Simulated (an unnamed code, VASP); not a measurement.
# Cross-check of WS2 between VASP and the unnamed code, part 2 of 2

Wanted: the spread between two codes on one cell, functional and k mesh. The structure shown is the start of the unnamed-code relaxation below; VASP solves that cell, so the two are compared at the walk's first step.

VASP 6.6.1 and the unnamed code.

So far. Step 4 (Differences): The forces differ by 30 meV/Å r.m.s., which is 51.8 % of the r.m.s. force of 0.057 eV/Å (both taken over all components). Where the cell holds vacuum, a pressure given here is an average over it and none of the material.

### 6. The unnamed code: relaxation, PBE with D3(BJ)

Level of this step: the unnamed code beside VASP: Kohn-Sham DFT, plane waves, PBE with D3(BJ) (unnamed code).

The two programs are compared at the cell with which this relaxation starts, whose forces are those of its first step. This pair takes another cell of the material, with 6 atoms against 3 for the pair before.

The structure compared here is the start of the unnamed-code relaxation; VASP solves that cell, so the two are compared at the walk's first step.

Contents of input.yaml:

```yaml
crystal:
  lattice:
    - [3.185, 0.0, 0.0]
    - [-1.5925, 2.7582909111, 0.0]
    - [0.0, 0.0, 45.8]
  atoms:
    - { symbol: W, position: [0.3333333333, 0.6666666667, 0.4329694323] }
    - { symbol: S, position: [0.6666666667, 0.3333333333, 0.4672489083] }
    - { symbol: S, position: [0.6666666667, 0.3333333333, 0.3986899563] }
    - { symbol: W, position: [0.6666666667, 0.3333333333, 0.5670305677] }
    - { symbol: S, position: [0.3333333333, 0.6666666667, 0.6013100437] }
    - { symbol: S, position: [0.3333333333, 0.6666666667, 0.5327510917] }
  periodic: [true, true, false]
kpoints:
  mp_grid: { grid: [9, 9, 1] }
hamiltonian:
  xc: pbe
  dispersion: d3bj
scf:
  occupations: { method: fermi_dirac, width: 0.02 }
relax:
  f_tol: 0.01
  max_steps: 100
  cell: {}
output:
  write_density: true
  write_potential: true
  elf: true
  volumetric_format: npy
```

Started as:

```sh
$ dft run input.yaml --threads 3 --pin off --max-ram 92160MiB --backend cuda --events-out ev --progress --plain --runs-dir out --devices 1 --max-vram 13GiB
```

Numbers of over 12 decimals in the logs are rounded to 6 here.

The log of the run:

```text
GPUs: using 1 of 1 available (devices: 1).
[...]
GPU FFT provider: cuFFT
GPU libraries: cuBLAS 13.8.2, cuFFT 12.4.0, cuSOLVER 12.3.4
Crystal: 6 atoms, lattice volume = 402.360 Å³
Basis set: ecut = 420 eV, 7917 PW (Γ), exchange–correlation on 48×48×640 points (8 copies of the dense FFT grid, shifted against one another)
[...]
cell:  # Å, volume = 395.2904 Å³
    - [3.156895, 0, 0]
    - [-1.578447, 2.733951, 0]
    - [0, 0, 45.8]
  atoms:
    - { symbol: W, position: [0.333333, 0.666667, 0.433593] }
    - { symbol: S, position: [0.666667, 0.333333, 0.467973] }
    - { symbol: S, position: [0.666667, 0.333333, 0.399173] }
    - { symbol: W, position: [0.666667, 0.333333, 0.566407] }
    - { symbol: S, position: [0.333333, 0.666667, 0.600827] }
    - { symbol: S, position: [0.333333, 0.666667, 0.532027] }
[key lines of the parts left out:]
SCF converged after 7 iterations
Free energy (F): -24385.003753 eV
Fermi energy:    -4.567493 eV
P = ½ c Tr σ = -0.0072 N/m
```

Wall time 19 s (1 × NVIDIA H100 80GB HBM3 (shared by up to 6 runs) with 3 threads of AMD EPYC 7R13 (Zen 3), shared host); peak memory 1 GiB.

### 7. VASP: single point, PBE with D3(BJ), start cell, pair 2

The same cell, functional, mesh and smearing now go to VASP, with its own data sets.

Contents of INCAR:

```
SYSTEM = WS2
PREC = Accurate
ENCUT = 520
EDIFF = 1E-06
NELM = 120
ISMEAR = -1
SIGMA = 0.02
LREAL = .FALSE.
ALGO = Normal
GGA = PE
IVDW = 12
NBANDS = 24
LASPH = .TRUE.
LORBIT = 11
LWAVE = .FALSE.
LCHARG = .FALSE.
ISIF = 2
LDIPOL = .TRUE.
IDIPOL = 3
DIPOL = 0.5 0.5 0.5
LVHAR = .TRUE.
GGA_COMPAT = .FALSE.
EFERMI = MIDGAP
NELMDL = -8
KPAR = 2
```

Contents of POSCAR:

```
WS2
1.0
    3.1850000000      0.0000000000      0.0000000000
   -1.5925000000      2.7582910000      0.0000000000
    0.0000000000      0.0000000000     45.8000000000
W S
2 4
Direct
    0.3333333938      0.6666667875      0.4329694323
    0.6666667271      0.3333334542      0.5670305677
    0.6666667271      0.3333334542      0.4672489083
    0.6666667271      0.3333334542      0.3986899563
    0.3333333938      0.6666667875      0.6013100437
    0.3333333938      0.6666667875      0.5327510917
```

Contents of KPOINTS:

```
Automatic mesh
0
Gamma
9 9 1
0 0 0
```

The projector-augmented-wave data sets are W and S (PBE family, release 64).

Started as:

```sh
$ mpirun -np 2 vasp_std
```

The log of the run:

```text
[banner, memory and clock lines left out]
running    2 mpi-ranks, on    1 nodes
[...]
LDA part: xc-table for (Slater+PW92), standard interpolation
 POSCAR, INCAR and KPOINTS ok, starting setup
[...]
entering main loop
       N       E                     dE             d eps       ncg     rms          rms(c)
DAV:   1     0.297609469802E+03    0.29761E+03   -0.12229E+04   592   0.110E+03
DAV:   2    -0.673232730133E+01   -0.30434E+03   -0.29192E+03   920   0.216E+02
DAV:   4    -0.503054256228E+02   -0.11054E+01   -0.11009E+01   800   0.189E+01
DAV:   5    -0.503386123828E+02   -0.33187E-01   -0.33171E-01   816   0.310E+00
[...]
DAV:  28    -0.473960307348E+02   -0.18908E-05   -0.93504E-08   344   0.158E-03    0.176E-03
DAV:  29    -0.473960336345E+02   -0.28998E-05   -0.97460E-08   384   0.153E-03    0.184E-03
DAV:  30    -0.473960346201E+02   -0.98552E-06   -0.36122E-08   336   0.103E-03
   1 F= -.49560727E+02 E0= -.49560727E+02  d E =-.920880E-16
```

From OUTCAR (step 7):

```text
 Edisp (eV)   -2.16469

  Total      -2.42715    -2.42715    -1.10709     0.00000     0.00000     0.00000
  in kB      -9.66478    -9.66478    -4.40836     0.00000     0.00000     0.00000
  external pressure =       -7.91 kB  Pullay stress =        0.00 kB

 POSITION                                       TOTAL-FORCE (eV/Angst)
 -----------------------------------------------------------------------------------
      0.00000      1.83886     19.83000         0.000000      0.000000      0.035908
      1.59250      0.91943     25.97000         0.000000      0.000000     -0.035908
      1.59250      0.91943     21.40000        -0.000000     -0.000000     -0.136706
      1.59250      0.91943     18.26000        -0.000000      0.000000      0.133978
      0.00000      1.83886     27.54000         0.000000      0.000000     -0.133978
      0.00000      1.83886     24.40000        -0.000000      0.000000      0.136706
 -----------------------------------------------------------------------------------
    total drift:                               -0.000000     -0.000711     -0.000000

  FREE ENERGIE OF THE ION-ELECTRON SYSTEM (eV)
  ---------------------------------------------------
  free  energy   TOTEN  =       -49.5607266309 eV

  energy  without entropy=      -49.5607266309  energy(sigma->0) =      -49.56072663

[... 3 further parts left out ...]
[key lines of the parts left out:]
E-fermi :  -1.5531
```

### 8. Comparison

What differs besides the data sets and the points named for the pairs above, as far as they apply: the data sets hold 52 valence electrons in the unnamed code (on its default PAW (the set named soft_2) files) and 36 in VASP. Total energies have different zeros and are not compared.

Forces (eV/Å; atoms numbered as in POSCAR):

| atom | unnamed code x, y, z | VASP x, y, z |
| --- | --- | --- |
| W1 | 0.000, 0.000, 0.037 | 0.000, 0.000, 0.036 |
| W2 | 0.000, 0.000, -0.037 | 0.000, 0.000, -0.036 |
| S3 | 0.000, 0.000, -0.075 | 0.000, 0.000, -0.137 |
| S4 | 0.000, 0.000, 0.071 | 0.000, 0.000, 0.134 |
| S5 | 0.000, 0.000, -0.071 | 0.000, 0.000, -0.134 |
| S6 | 0.000, 0.000, 0.075 | 0.000, 0.000, 0.137 |

The forces differ by 29 meV/Å r.m.s., which is 45.4 % of the r.m.s. force of 0.065 eV/Å (both taken over all components). Where the cell holds vacuum, a pressure given here is an average over it and none of the material.

### 9. The unnamed code: relaxation, PBE with D3(BJ)

The two programs are compared at the cell with which this relaxation starts, whose forces are those of its first step. This pair takes another cell of the material, with 9 atoms against 6 for the pair before.

The structure compared here is the start of the unnamed-code relaxation; VASP solves that cell, so the two are compared at the walk's first step.

Contents of input.yaml:

```yaml
crystal:
  lattice:
    - [3.185, 0.0, 0.0]
    - [-1.5925, 2.7582909111, 0.0]
    - [0.0, 0.0, 58.0]
  atoms:
    - { symbol: W, position: [0.3333333333, 0.6666666667, 0.394137931] }
    - { symbol: S, position: [0.6666666667, 0.3333333333, 0.4212068966] }
    - { symbol: S, position: [0.6666666667, 0.3333333333, 0.3670689656] }
    - { symbol: W, position: [0.6666666667, 0.3333333333, 0.5] }
    - { symbol: S, position: [0.3333333333, 0.6666666667, 0.5270689655] }
    - { symbol: S, position: [0.3333333333, 0.6666666667, 0.4729310345] }
    - { symbol: W, position: [0.3333333333, 0.6666666667, 0.605862069] }
    - { symbol: S, position: [0.6666666667, 0.3333333333, 0.6329310344] }
    - { symbol: S, position: [0.6666666667, 0.3333333333, 0.5787931034] }
  periodic: [true, true, false]
kpoints:
  mp_grid: { grid: [9, 9, 1] }
hamiltonian:
  xc: pbe
  dispersion: d3bj
scf:
  occupations: { method: fermi_dirac, width: 0.02 }
relax:
  f_tol: 0.01
  max_steps: 100
  cell: {}
```

Started as:

```sh
$ dft run input.yaml --threads 3 --pin off --max-ram 92160MiB --backend cuda --events-out ev --progress --plain --runs-dir out --devices 1 --max-vram 13GiB
```

The log of the run:

```text
GPUs: using 1 of 1 available (devices: 1).
[...]
GPU FFT provider: cuFFT
GPU libraries: cuBLAS 13.8.2, cuFFT 12.4.0, cuSOLVER 12.3.4
Crystal: 9 atoms, lattice volume = 509.539 Å³
Basis set: ecut = 420 eV, 10045 PW (Γ), exchange–correlation on 48×48×800 points (8 copies of the dense FFT grid, shifted against one another)
[...]
- { symbol: S, position: [0.666667, 0.333333, 0.422340] }
    - { symbol: S, position: [0.666667, 0.333333, 0.368010] }
    - { symbol: W, position: [0.666667, 0.333333, 0.5] }
    - { symbol: S, position: [0.333333, 0.666667, 0.527135] }
    - { symbol: S, position: [0.333333, 0.666667, 0.472865] }
    - { symbol: W, position: [0.333333, 0.666667, 0.604808] }
    - { symbol: S, position: [0.666667, 0.333333, 0.631990] }
    - { symbol: S, position: [0.666667, 0.333333, 0.577660] }
[key lines of the parts left out:]
SCF converged after 7 iterations
Free energy (F): -36577.660497 eV
Fermi energy:    -4.540920 eV
P = ½ c Tr σ = 0.0463 N/m
```

Elapsed: 19 s, on 1 × NVIDIA H100 80GB HBM3 (shared by up to 6 runs) with 3 threads of AMD EPYC 7R13 (Zen 3), shared host; peak memory 1.1 GiB.

### 10. VASP: single point, PBE with D3(BJ), start cell, pair 3

The same cell, functional, mesh and smearing now go to VASP, with its own data sets.

Changes to INCAR since step 7:

```diff
@@ -11,3 +11,3 @@
 IVDW = 12
-NBANDS = 24
+NBANDS = 36
 LASPH = .TRUE.
```

Contents of POSCAR:

```
WS2
1.0
    3.1850000000      0.0000000000      0.0000000000
   -1.5925000000      2.7582910000      0.0000000000
    0.0000000000      0.0000000000     58.0000000000
W S
3 6
Direct
    0.3333333938      0.6666667875      0.3941379310
    0.6666667271      0.3333334542      0.5000000000
    0.3333333938      0.6666667875      0.6058620690
    0.6666667271      0.3333334542      0.4212068966
    0.6666667271      0.3333334542      0.3670689655
    0.3333333938      0.6666667875      0.5270689655
    0.3333333938      0.6666667875      0.4729310345
    0.6666667271      0.3333334542      0.6329310345
    0.6666667271      0.3333334542      0.5787931034
```

KPOINTS is that of step 7.

Started as:

```sh
$ mpirun -np 2 vasp_std
```

The log of the run:

```text
[banner, memory and clock lines left out]
running    2 mpi-ranks, on    1 nodes
[...]
LDA part: xc-table for (Slater+PW92), standard interpolation
|                                                                             |
|           W    W    AA    RRRRR   N    N  II  N    N   GGGG   !!!           |
|           W    W   A  A   R    R  NN   N  II  NN   N  G    G  !!!           |
|           W    W  A    A  R    R  N N  N  II  N N  N  G       !!!           |
|           W WW W  AAAAAA  RRRRR   N  N N  II  N  N N  G  GGG   !            |
|           WW  WW  A    A  R   R   N   NN  II  N   NN  G    G                |
|           W    W  A    A  R    R  N    N  II  N    N   GGGG   !!!           |
|                                                                             |
|     One of the lattice vectors is very long (>50 A), but AMIN is rather     |
|     large. This can spoil convergence since charge sloshing might occur     |
|     along the long lattice vector. If problems with convergence are         |
|     observed, try to decrease AMIN to a smaller value (e.g. 0.01).          |
|     Note: This warning only applies if the self-consistency cycle is        |
|     used.                                                                   |
|                                                                             |

 POSCAR, INCAR and KPOINTS ok, starting setup
[...]
entering main loop
       N       E                     dE             d eps       ncg     rms          rms(c)
DAV:   1     0.443893983616E+03    0.44389E+03   -0.19130E+04   880   0.114E+03
DAV:   2    -0.832309011654E+01   -0.45222E+03   -0.43470E+03  1300   0.232E+02
DAV:   3    -0.733630077381E+02   -0.65040E+02   -0.64550E+02  1024   0.977E+01
DAV:   4    -0.754025859363E+02   -0.20396E+01   -0.20269E+01  1180   0.204E+01
[...]
DAV:  27    -0.710681586543E+02   -0.77630E-05   -0.12567E-07   624   0.123E-03    0.471E-04
DAV:  28    -0.710681607778E+02   -0.21235E-05   -0.59678E-08   612   0.893E-04    0.514E-04
DAV:  29    -0.710681614697E+02   -0.69189E-06   -0.93351E-09   552   0.395E-04
   1 F= -.74493418E+02 E0= -.74493418E+02  d E =-.343167E-14
```

Parts of OUTCAR (step 10):

```text
 Edisp (eV)   -3.42526

  Total      -3.76033    -3.76033    -1.84382     0.00000     0.00000     0.00000
  in kB     -11.82384   -11.82384    -5.79763     0.00000     0.00000     0.00000
  external pressure =       -9.82 kB  Pullay stress =        0.00 kB

 POSITION                                       TOTAL-FORCE (eV/Angst)
 -----------------------------------------------------------------------------------
      0.00000      1.83886     22.86000         0.000000      0.000000      0.037113
      1.59250      0.91943     29.00000         0.000000      0.000000     -0.000000
      0.00000      1.83886     35.14000         0.000000      0.000000     -0.037113
      1.59250      0.91943     24.43000         0.000000     -0.000000     -0.135524
      1.59250      0.91943     21.29000         0.000000      0.000000      0.134824
      0.00000      1.83886     30.57000        -0.000000     -0.000000     -0.150015
      0.00000      1.83886     27.43000        -0.000000     -0.000000      0.150015
      1.59250      0.91943     36.71000         0.000000      0.000000     -0.134824
      1.59250      0.91943     33.57000         0.000000      0.000000      0.135524
 -----------------------------------------------------------------------------------
    total drift:                               -0.000000     -0.001066     -0.000000

  FREE ENERGIE OF THE ION-ELECTRON SYSTEM (eV)
  ---------------------------------------------------
  free  energy   TOTEN  =       -74.4934183017 eV

  energy  without entropy=      -74.4934183017  energy(sigma->0) =      -74.49341830

[... 3 further parts left out ...]
[key lines of the parts left out:]
E-fermi :  -0.9375
```

### 11. Side by side

What differs besides the data sets and the points named for the pairs above, as far as they apply: the data sets hold 78 valence electrons in the unnamed code (on its default PAW (the set named soft_2) files) and 54 in VASP. Total energies have different zeros and are not compared.

Forces (eV/Å; atoms numbered as in POSCAR):

```csv
atom,"unnamed code x, y, z","VASP x, y, z"
W1,"0.000, 0.000, 0.038","0.000, 0.000, 0.037"
W2,"0.000, 0.000, 0.000","0.000, 0.000, 0.000"
W3,"0.000, 0.000, -0.038","0.000, 0.000, -0.037"
S4,"0.000, 0.000, -0.073","0.000, 0.000, -0.136"
S5,"0.000, 0.000, 0.071","0.000, 0.000, 0.135"
S6,"0.000, 0.000, -0.088","0.000, 0.000, -0.150"
S7,"0.000, 0.000, 0.088","0.000, 0.000, 0.150"
S8,"0.000, 0.000, -0.071","0.000, 0.000, -0.135"
S9,"0.000, 0.000, 0.073","0.000, 0.000, 0.136"
```

The forces differ by 29 meV/Å r.m.s., which is 44.1 % of the r.m.s. force of 0.067 eV/Å (both taken over all components). Where the cell holds vacuum, a pressure given here is an average over it and none of the material.

### 12. Summary of results

```yaml
r_m_s_force_difference_single_point_pbe_with_d3_bj_start_cell_pair_1: 30 meV/Å
r_m_s_force_difference_single_point_pbe_with_d3_bj_start_cell_pair_2: 29 meV/Å
r_m_s_force_difference_single_point_pbe_with_d3_bj_start_cell_pair_3: 29 meV/Å
```

**Reading.** The r.m.s. force difference is 30 meV/Å (single point, PBE with D3(BJ), start cell, pair 1), beyond the 12 meV/Å picked in this series as the mark of a large difference. The data sets hold unlike numbers of valence electrons (26 in the unnamed code and 18 in VASP, 52 in the unnamed code and 36 in VASP and 78 in the unnamed code and 54 in VASP), so part of the differences may come from the potentials. Single point, PBE with D3(BJ), start cell, pair 1, VASP with the data sets W_sv and S and a cutoff of 400 eV: r.m.s. force difference goes from 30 to 2.0 meV/Å. What causes the difference of the single point, PBE with D3(BJ), start cell, pair 2 pair stays open here. What causes the difference of the single point, PBE with D3(BJ), start cell, pair 3 pair stays open here. 3 further pairs of this series are not shown here. How closely two codes agree says nothing of how well the functional describes the real material.

[Lines on the potential files, build, host, timing and source positions are cut from VASP's logs without a mark.]

[Logs are printed without paths, hosts, clocks, repeated set-up lines and the standing remarks that a program may print on its own settings, such as how far it seeks lower states.]

[Hosts, paths, dates, database ids (printed as entryN), source tags and the programs' standing remarks are cut or masked in the printed files.]

[VASP runs that did not converge can be left out without a line of their own.]
